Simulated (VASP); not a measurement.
## 1T-HfS2 monolayer: strain energy against biaxial strain, fitted and tested on a withheld row

System: 1T-HfS2 monolayer, 1 Hf and 2 S in the cell. From the study “1T-HfS2 monolayer under biaxial strain”.

Method: monolayer under biaxial strain, PBE + D3(BJ); plane waves and PAW (VASP 6.6.1). Gaps are read on mesh and path and are too small at this level. The small cell can't ripple under compression.

Gaps on mesh and path; the strain energy is without spin-orbit coupling.

Computed values, one withheld:

```csv
biaxial strain (%),strain energy (J/m²)
-4,0.1821
-3,0.1011
-2,?
-1,0.0115
0,0.0000
1,0.0089
2,0.0369
3,0.0828
4,0.1453
```

Q: Fit the rows given and predict the strain energy at biaxial strain = -2 %.

**Law.** The elastic energy of a sheet is quadratic in the strain, with a cubic term for the softening under tension; a small linear term takes up residual stress. In symbols, E = c1 ε + c2 ε² + c3 ε³, with strain energy in J/m².

**Fit.** Least squares on 7 rows gives c1 = -0.10893, c2 = 102.272 and c3 = -219.244.

| biaxial strain (%) | ε | computed | fit | computed − fit |
| --- | --- | --- | --- | --- |
| -4 | -0.04 | 0.1821 | 0.18202 | 0.00008 |
| -3 | -0.03 | 0.1011 | 0.10123 | -0.00013 |
| -1 | -0.01 | 0.0115 | 0.01154 | -0.00004 |
| 1 | 0.01 | 0.0089 | 0.00892 | -0.00002 |
| 2 | 0.02 | 0.0369 | 0.03698 | -0.00008 |
| 3 | 0.03 | 0.0828 | 0.08286 | -0.00006 |
| 4 | 0.04 | 0.1453 | 0.14525 | 0.00005 |

The quadratic coefficient is 102 N/m.

**Prediction.** At biaxial strain = -2 %, ε = -0.02, so the law predicts 0.04484 J/m². The computed value is 0.0447 J/m², 0.00014 below the prediction (0.3 % of it). The row lies between fitted rows, so this is an interpolation. The miss is 1.9 times the rms residual of the fit, 0.00007.

Wall times in the study that this comes from, which may hold more runs than are used here (VASP, HfS2, 3 atoms, k-mesh 12×12×1, cutoff 350 eV), all on 4 MPI ranks of AMD EPYC 9R45 (Zen 5), shared host:

| run | level | runs | wall time |
| --- | --- | --- | --- |
| cell relaxation | PBE+D3(BJ) | 2 | 6.8 to 27 s each |
| SCF and bands | PBE+D3(BJ) | 1 | 12 s |
| relaxation of atoms | PBE+D3(BJ) | 9 | 6.4 to 16 s each |
| SCF and bands | PBE+D3(BJ), spin-orbit | 9 | 43 to 50 s each |

[Lines on the potential files, build, host, timing and source positions are cut from VASP's logs without a mark.]

[Logs are printed without paths, hosts, clocks, repeated set-up lines and the standing remarks that a program may print on its own settings, such as how far it seeks lower states.]

[Hosts, paths, dates, database ids (printed as entryN), source tags and the programs' standing remarks are cut or masked in the printed files.]

[Runs that stopped without an error message from VASP are left out.]

[In band tables of VASP the shares of atoms and orbitals are scaled to a sum of 1 inside the atoms' spheres.]
